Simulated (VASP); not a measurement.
Input:

```
FeS2
1.0
    4.49554     0.00000     0.00000
    0.00000     5.48179     0.00000
    0.00000     0.00000     3.43107
Fe S
2 4
Direct
  0.50000   0.50000   0.50000
  0.00000   0.00000   0.00000
  0.29959   0.87818   0.50000
  0.70041   0.12182   0.50000
  0.79959   0.62182   0.00000
  0.20041   0.37818   0.00000
```

Method: PBE GGA, VASP's PBE PAW potentials (set 64) (plane waves; VASP). Numerical set-up: 300 eV cut-off, 7×6×9 Γ-centred mesh, Gaussian smearing of 0.010 eV, potentials Fe S.

At this cut-off the stress carries a Pulay error, which pulls relaxed volumes low.

**Question.** Give the stress tensor in GPa (positive for a compressed cell).

**Answer.** 
```
-5.32   0.00   0.00
 0.00  -5.74   0.00
 0.00   0.00  -6.08
```
The pressure is its mean diagonal, -5.71 GPa.

The structure comes from a computed database's FeS2 entry; how it stands against other phases isn't given here. The cell was not relaxed at this level. The run is not spin-polarised, so no magnetic state was tried.
